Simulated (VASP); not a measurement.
```
CELL_PARAMETERS angstrom
      2.99529    -2.99510     0.00000
      2.99529     2.99510     0.00000
     -0.00186     0.00000     4.23369
ATOMIC_POSITIONS crystal
  Mn 0.49777 0.49777 0.48809
  Tl 0.99552 0.99552 0.99068
  F  0.99808 0.49752 0.48642
  F  0.49752 0.99808 0.48642
  F  0.50078 0.50078 0.98767
```

The numbers are results of PBEsol GGA, VASP's PBE PAW potentials (set 64) (plane waves; VASP 6.6.1), not measurements. Run with 400 eV cut-off, 4×4×4 Γ-centred mesh, Fermi-Dirac smearing of 0.010 eV, potentials Mn_pv Tl_d F.

At this cut-off the stress carries a Pulay error, which pulls relaxed volumes low. The run has a spin-polarised start. With one Mn in the cell the order is ferromagnetic (5 μB per cell). Other spin orders were not tried in this run.

Give the stress tensor in GPa (positive for a compressed cell).

```
-8.30   0.00   0.02
 0.00  -8.29   0.00
 0.02   0.00  -8.28
```
The pressure is its mean diagonal, -8.29 GPa.

The structure comes from a computed database's MnTlF3 entry; how it stands against other phases isn't given here. The cell was not relaxed at this level.
